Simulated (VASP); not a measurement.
# MnSe (P4_2/mmc) in VASP: further runs

MnSe is run at these levels: PBE; tasks: single point.

Program: VASP 6.6.1. These are calculated values, not measurements. Logs are shortened: lines on timing, memory, paths and dates and some standing lists are left out, and cuts for length are marked.

### 1 The cell of the first run

Symmetry: P4_2/mmc, No. 131, tetragonal system. Conventional cell: a = 3.902 Å, b = 3.902 Å, c = 6.516 Å, α = 90.00°, β = 90.00°, γ = 90.00°. Mn (site symmetry -4m2) has 4 Se at 2.54 Å and 2 Mn at 3.26 Å within 3.4 Å. Within 3.4 Å of Se (site symmetry mmm) lie 4 Mn at 2.54 Å.

### 2 Single point, PBE, collinear spin, ferromagnetic start (atoms taken out)

The input, INCAR:

```
PREC     = Accurate       # precision mode
ENCUT    = 500            # plane-wave cutoff, eV
EDIFF    = 1E-6           # SCF threshold, eV
ISMEAR   = 0              # smearing method
SIGMA    = 0.1            # smearing width, eV
LREAL    = F              # projectors in reciprocal space
LASPH    = T              # aspherical terms in the spheres
NELM     = 200            # most SCF steps
ALGO     = Normal         # electronic algorithm
ISIF     = 2              # what is computed and relaxed
LWAVE    = F              # write WAVECAR
LCHARG   = T              # write CHGCAR
ISPIN    = 2              # spin polarisation
MAGMOM   = 4 4 0 0        # initial moments
LORBIT   = 11             # projections on sites
LMAXMIX  = 4              # l up to which the mixer works
GGA      = PE             # functional
LELF     = T              # ELF
LVHAR    = T            
NBANDS   = 31             # bands
GGA_COMPAT= F
```

The input, KPOINTS:

```
regular mesh
0
Gamma
  4 4 4
```

The input, POSCAR:

```
MnSe
1.0
    3.9024345440      0.0000000000      0.0000000000
    0.0000000000      3.9024345440      0.0000000000
    0.0000000000      0.0000000000      6.5164344607
Mn Se
2 2
Direct
    0.5000000000      0.5000000000      0.2500000000
    0.5000000000      0.5000000000      0.7500000000
    0.0000000000      0.5000000000      0.0000000000
    0.5000000000      0.0000000000      0.5000000000
```

Potentials or basis: VASP PAW PBE potentials, release 64 (Mn_pv, Se).

Launch:

```bash
$ cat potpaw_PBE.64/Mn_pv/POTCAR potpaw_PBE.64/Se/POTCAR > POTCAR
$ mpirun -np 1 vasp_std > vasp.out
```

OUTCAR:

```text
PREC = Accurate
   ENCUT = 500
   EDIFF = 1E-6
   ISMEAR = 0
   LREAL = F
   LASPH = T
   NELM = 200
   ISIF = 2
   ISPIN = 2
   LORBIT = 11
   GGA = PE

 ion  position               nearest neighbor table
   1  0.500  0.500  0.250-   3 2.54   4 2.54   4 2.54   3 2.54
   2  0.500  0.500  0.750-   3 2.54   4 2.54   4 2.54   3 2.54
   3  0.000  0.500  0.000-   1 2.54   2 2.54   1 2.54   2 2.54
   4  0.500  0.000  0.500-   1 2.54   2 2.54   1 2.54   2 2.54

  LATTYP: Found a simple tetragonal cell.
 ALAT       =     3.9024345440
 C/A-ratio  =     1.6698382477

  Lattice vectors:

 A1 = (   3.9024345440,   0.0000000000,   0.0000000000)
 A2 = (   0.0000000000,   3.9024345440,   0.0000000000)
 A3 = (   0.0000000000,   0.0000000000,   6.5164344607)

Analysis of symmetry for initial positions (statically):
=====================================================================
 Subroutine PRICEL returns:
 Original cell was already a primitive cell.

 Routine SETGRP: Setting up the symmetry group for a
 simple tetragonal supercell.

 Subroutine GETGRP returns: Found 16 space group operations
 (whereof  8 operations were pure point group operations)
 out of a pool of 16 trial point group operations.

The static configuration has the point symmetry D_2h.
 The point group associated with its full space group is D_4h.

Analysis of symmetry for dynamics (positions and initial velocities):
=====================================================================
 Subroutine PRICEL returns:
 Original cell was already a primitive cell.

 Routine SETGRP: Setting up the symmetry group for a
 simple tetragonal supercell.

 Subroutine GETGRP returns: Found 16 space group operations
 (whereof  8 operations were pure point group operations)
 out of a pool of 16 trial point group operations.

The dynamic configuration has the point symmetry D_2h.
 The point group associated with its full space group is D_4h.

Analysis of structural, dynamic, and magnetic symmetry:
=====================================================================
 Subroutine PRICEL returns:
 Original cell was already a primitive cell.

[... 125 lines left out ...]
     AMIX_MAG =   1.60;   BMIX_MAG =  1.00
  volume/ion in A,a.u.               =      24.81       167.42
  Fermi-wavevector in a.u.,A,eV,Ry     =   1.188800  2.246507 19.228384  1.413246
  Thomas-Fermi vector in A             =   2.324922
   LORBIT       =     11    0 simple, 1 ext, 2 COOP (PROOUT), +10 PAW based schemes
   GGA     = PE    functional components
   LHFCALC =     F    Hartree Fock is set to
   AEXX    =    0.0000 exact exchange contribution
   IVDW    =     0    specifies the selected vdW correction
   LEPSILON=     F    determine dielectric tensor
   LRPA    =     F    only Hartree local field effects (RPA)
 spin polarized calculation
 Gauss-broadening in eV      SIGMA  =   0.10
  energy-cutoff  :      500.00
  volume of cell :       99.24
 maximum number of plane-waves:      2556
   NGX = 15   NGY = 15   NGZ = 23

 number of electron      37.9999952 magnetization       9.4149332

 Free energy of the ion-electron system (eV)
  ---------------------------------------------------
  ext. energy  EPLUGINS =         0.00000000
  ---------------------------------------------------
  free energy    TOTEN  =       -25.54776210 eV

  energy without entropy =      -25.53828797  energy(sigma->0) =      -25.54302503

 E-fermi :   3.4797     XC(G=0):  -9.1341

 val. band max:        3.4678312870   @ k =   0.0000   0.0000   0.5000
 cond. band min:       3.4898600834   @ k =   0.0000   0.0000   0.0000
 fundamental gap:      0.0220287964
 Fermi energy:         3.4796584001

 spin component 1

 k-point     1 :       0.0000    0.0000    0.0000
  band No.  band energies     occupation
      1     -47.1529      1.00000
      2     -47.1529      1.00000
      3     -47.1509      1.00000
      4     -47.1509      1.00000
      5     -47.0753      1.00000
      6     -47.0548      1.00000
[... 601 lines left out ...]
     30       8.6648      0.00000
     31      10.6052      0.00000
 Fermi energy:         3.4796584001

 spin component 2

 k-point     1 :       0.0000    0.0000    0.0000
  band No.  band energies     occupation
      1     -42.7172      1.00000
      2     -42.6910      1.00000
      3     -42.6787      1.00000
      4     -42.6787      1.00000
      5     -42.6760      1.00000
      6     -42.6760      1.00000
[... 601 lines left out ...]
     30       9.7272      0.00000
     31      11.1709      0.00000

------------------------ aborting loop because EDIFF is reached ----------------------------------------

  FORCE on cell =-STRESS in cart. coord.  units (eV):
  Direction    XX          YY          ZZ          XY          YZ          ZX
  --------------------------------------------------------------------------------------
  -------------------------------------------------------------------------------------
  Total        0.0279345      0.0279345      0.0778996      0.0000000      0.0000000      0.0000000
  in kB        0.4509940      0.4509940      1.2576632      0.0000000      0.0000000      0.0000000
  external PRESSURE =       0.7198838 kB  Pullay stress =       0.0000000 kB

 VOLUME and BASIS-vectors are now :
 -----------------------------------------------------------------------------
  energy-cutoff  :      500.00
  volume of cell :       99.24
      direct lattice vectors                 reciprocal lattice vectors
     3.902434544  0.000000000  0.000000000     0.256250294  0.000000000  0.000000000
     0.000000000  3.902434544  0.000000000     0.000000000  0.256250294  0.000000000
     0.000000000  0.000000000  6.516434461     0.000000000  0.000000000  0.153458154

 POSITION                                       TOTAL-FORCE (eV/Angst)
 -----------------------------------------------------------------------------------
      1.95122      1.95122      1.62911        -0.000000      0.000000      0.000000
      1.95122      1.95122      4.88733         0.000000     -0.000000      0.000000
      0.00000      1.95122      0.00000         0.000000      0.000000     -0.000000
      1.95122      0.00000      3.25822         0.000000      0.000000     -0.000000
 -----------------------------------------------------------------------------------
    total drift:                                0.000000      0.000000      0.000000

  FREE ENERGIE OF THE ION-ELECTRON SYSTEM (eV)
  ---------------------------------------------------
  free  energy   TOTEN  =       -25.5477621006 eV

  energy  without entropy=      -25.5382879661  energy(sigma->0) =      -25.54302503

 total charge

# of ion       s       p       d       tot
------------------------------------------
    1        0.243   6.176   4.953  11.372
    2        0.243   6.176   4.953  11.372
    3        1.434   2.428   0.029   3.892
    4        1.434   2.428   0.029   3.892
--------------------------------------------------
tot          3.354  17.209   9.964  30.527

 magnetization (x)

# of ion       s       p       d       tot
------------------------------------------
    1        0.051   0.045   4.100   4.197
    2        0.051   0.045   4.100   4.197
    3        0.014   0.061   0.017   0.092
    4        0.014   0.061   0.017   0.092
--------------------------------------------------
tot          0.130   0.212   8.235   8.578
```

OSZICAR:

```text
N       E                     dE             d eps       ncg     rms          rms(c)
DAV:   1     0.341048886165E+03    0.34105E+03   -0.20380E+04  2440   0.121E+03
DAV:   2    -0.439837656373E+01   -0.34545E+03   -0.32770E+03  2324   0.339E+02
DAV:   3    -0.271530311081E+02   -0.22755E+02   -0.22311E+02  2633   0.931E+01
DAV:   4    -0.276119250159E+02   -0.45889E+00   -0.45824E+00  2492   0.132E+01
DAV:   5    -0.276169994453E+02   -0.50744E-02   -0.50742E-02  2533   0.162E+00    0.130E+01
DAV:   6    -0.258391141688E+02    0.17779E+01   -0.13792E+01  2507   0.363E+01    0.135E+01
DAV:   7    -0.255522712492E+02    0.28684E+00   -0.25798E+00  2372   0.178E+01    0.698E+00
DAV:   8    -0.255499567719E+02    0.23145E-02   -0.12455E-01  2514   0.227E+00    0.405E+00
DAV:   9    -0.255397104960E+02    0.10246E-01   -0.96761E-02  2534   0.221E+00    0.111E+00
DAV:  10    -0.255450998462E+02   -0.53894E-02   -0.41084E-02  2379   0.170E+00    0.492E-01
DAV:  11    -0.255475305857E+02   -0.24307E-02   -0.42218E-03  2407   0.473E-01    0.102E-01
DAV:  12    -0.255476726615E+02   -0.14208E-03   -0.38009E-04  2437   0.981E-02    0.617E-02
DAV:  13    -0.255477258718E+02   -0.53210E-04   -0.58693E-05  2478   0.485E-02    0.450E-02
DAV:  14    -0.255477573697E+02   -0.31498E-04   -0.42324E-05  2344   0.447E-02    0.142E-02
DAV:  15    -0.255477618487E+02   -0.44790E-05   -0.77213E-06  2288   0.180E-02    0.445E-03
DAV:  16    -0.255477621006E+02   -0.25191E-06   -0.54318E-07  1634   0.426E-03
   1 F= -.25547762E+02 E0= -.25543025E+02  d E =-.947413E-02  mag=     9.4153
```

Wall time 1.7 min (1 thread of Intel Xeon 8481C, shared host); peak memory 0.26 GiB.

What came out:

| Item | Value |
| --- | --- |
| Free energy | -25.5478 eV |
| Pressure | 0.1 GPa |
| Net moment | 9.41 μB per cell |
| Site moments | Mn +4.20; Se +0.09 μB |
| Valence electrons inside the program's atomic spheres | Mn 11.37; Se 3.89 |

Stress tensor (GPa, compression positive):
```
0.05 0.00 0.00
0.00 0.05 0.00
0.00 0.00 0.13
```

Levels at points of the mesh, in eV from the Fermi level:
Spin up:
```
           k point  band 21  band 22  band 23  band 24  band 25  band 26  band 27  band 28
(0.00, 0.00, 0.00)    -1.94    -0.02     0.53     0.57     0.57     2.70     5.56     5.91
(0.50, 0.00, 0.00)    -1.74    -1.73    -0.38    -0.26     3.20     4.27     5.04     6.19
(0.50, 0.50, 0.00)    -2.06    -1.67    -1.67    -1.29     1.59     2.49     2.49     5.45
(0.00, 0.00, 0.50)    -0.93    -0.93    -0.28    -0.28     2.66     2.66     6.06     6.06
(0.50, 0.00, 0.50)    -0.70    -0.54    -0.25    -0.07     1.26     3.29     5.16     5.57
(0.50, 0.50, 0.50)    -2.38    -2.38    -1.52    -1.52     4.35     4.35     4.46     4.46
```
Spin down:
| k point | band 12 | band 13 | band 14 | band 15 | band 16 | band 17 |
| --- | --- | --- | --- | --- | --- | --- |
| (0.00, 0.00, 0.00) | -2.93 | -1.33 | -1.33 | -0.48 | 0.01 | 0.97 |
| (0.50, 0.00, 0.00) | -3.42 | -3.11 | -1.20 | -0.02 | 0.94 | 0.98 |
| (0.50, 0.50, 0.00) | -3.11 | -3.11 | -1.85 | 0.16 | 0.16 | 0.33 |
| (0.00, 0.00, 0.50) | -3.25 | -1.39 | -1.39 | -0.01 | -0.01 | 1.12 |
| (0.50, 0.00, 0.50) | -3.09 | -2.71 | -1.17 | 0.14 | 0.63 | 0.80 |
| (0.50, 0.50, 0.50) | -3.14 | -2.88 | -2.88 | 0.24 | 0.24 | 1.05 |

Caveat: the k points lie up to 0.40 Å⁻¹ apart; the cell differs from its parent crystal (atoms taken out); semilocal functionals often make such compounds metallic where correlation or magnetic order opens a gap, which also shifts bond lengths; the run started ferromagnetic, and an antiferromagnetic order may lie lower in energy.

### 3 Single point, PBE, collinear spin, ferromagnetic start (atoms taken out)

The input, INCAR:

```
SYSTEM = MnSe
  PREC = Accurate
  ENCUT = 500
  EDIFF = 1E-6
  ISMEAR = 0
  SIGMA = 0.1
  LREAL = .False.
  LASPH = .True.
  NELM = 200
  ALGO = Normal
  ISIF = 2
  LWAVE = .False.
  LCHARG = .False.
  ISPIN = 2
  MAGMOM = 4 4 0 0
  LORBIT = 11
  LMAXMIX = 4
  GGA = PE
  NBANDS = 31
  GGA_COMPAT = .False.
```

The input, KPOINTS:

```
regular mesh
0
Gamma
  4 4 4
  0 0 0
```

The input, POSCAR:

```
MnSe
1.0
    4.3306978700      0.0000000000      0.0000000000
    0.0000000000      4.3306978700      0.0000000000
    0.0000000000      0.0000000000      6.1245316600
Mn Se
2 2
Direct
    0.5000000000      0.5000000000      0.2500000000
    0.5000000000      0.5000000000      0.7500000000
    0.0000000000      0.5000000000      0.0000000000
    0.5000000000      0.0000000000      0.5000000000
```

Potentials or basis: VASP PAW PBE potentials, release 64 (Mn_pv, Se).

Launch:

```bash
$ cat potpaw_PBE.64/Mn_pv/POTCAR potpaw_PBE.64/Se/POTCAR > POTCAR
$ mpirun -np 1 vasp_std > vasp.out
```

Wall time 99 s (1 thread of Intel Xeon 8481C, shared host); peak memory 0.29 GiB.

The run converged. Its results:

```
Free energy                                           : -25.1887 eV
Pressure                                              : -4.3 GPa
Net moment                                            : 9.66 μB per cell
Site moments                                          : Mn +4.29; Se +0.10 μB
Valence electrons inside the program's atomic spheres : Mn 11.29; Se 3.83
```

Stress tensor (GPa, compression positive):
```
-5.64  0.00  0.00
 0.00 -5.64  0.00
 0.00  0.00 -1.65
```

Levels at points of the mesh, in eV from the Fermi level:
Spin up:
| k point | band 21 | band 22 | band 23 | band 24 | band 25 | band 26 | band 27 | band 28 |
| --- | --- | --- | --- | --- | --- | --- | --- | --- |
| (0.00, 0.00, 0.00) | -1.72 | 0.13 | 0.28 | 0.28 | 0.31 | 1.97 | 5.22 | 5.66 |
| (0.50, 0.00, 0.00) | -1.57 | -1.24 | -0.86 | -0.29 | 2.06 | 4.75 | 4.99 | 5.60 |
| (0.50, 0.50, 0.00) | -1.63 | -1.63 | -1.11 | -1.10 | 1.93 | 2.87 | 2.87 | 6.12 |
| (0.00, 0.00, 0.50) | -0.87 | -0.87 | -0.53 | -0.53 | 2.33 | 2.33 | 6.06 | 6.06 |
| (0.50, 0.00, 0.50) | -0.45 | -0.42 | -0.29 | -0.17 | 0.82 | 4.38 | 4.64 | 5.52 |
| (0.50, 0.50, 0.50) | -2.30 | -2.30 | -1.09 | -1.09 | 4.75 | 4.75 | 4.91 | 4.91 |
Spin down:
```csv
k point,band 11,band 12,band 13,band 14,band 15,band 16,band 17,band 18
"(0.00, 0.00, 0.00)",-3.14,-2.12,-1.11,-1.11,-0.51,0.60,1.06,1.34
"(0.50, 0.00, 0.00)",-2.92,-2.42,-2.35,-1.05,0.09,1.05,1.19,1.22
"(0.50, 0.50, 0.00)",-2.66,-2.24,-2.24,-0.90,0.33,0.33,0.65,0.91
"(0.00, 0.00, 0.50)",-3.12,-3.12,-1.10,-1.10,0.28,0.28,1.20,1.20
"(0.50, 0.00, 0.50)",-3.03,-2.56,-1.52,-1.00,0.36,0.86,1.00,1.00
"(0.50, 0.50, 0.50)",-2.35,-2.35,-2.00,-2.00,0.56,0.56,1.01,1.01
```

Caveat: the k points lie up to 0.36 Å⁻¹ apart; the cell differs from its parent crystal (atoms taken out); semilocal functionals often make such compounds metallic where correlation or magnetic order opens a gap, which also shifts bond lengths; the run started ferromagnetic, and an antiferromagnetic order may lie lower in energy.
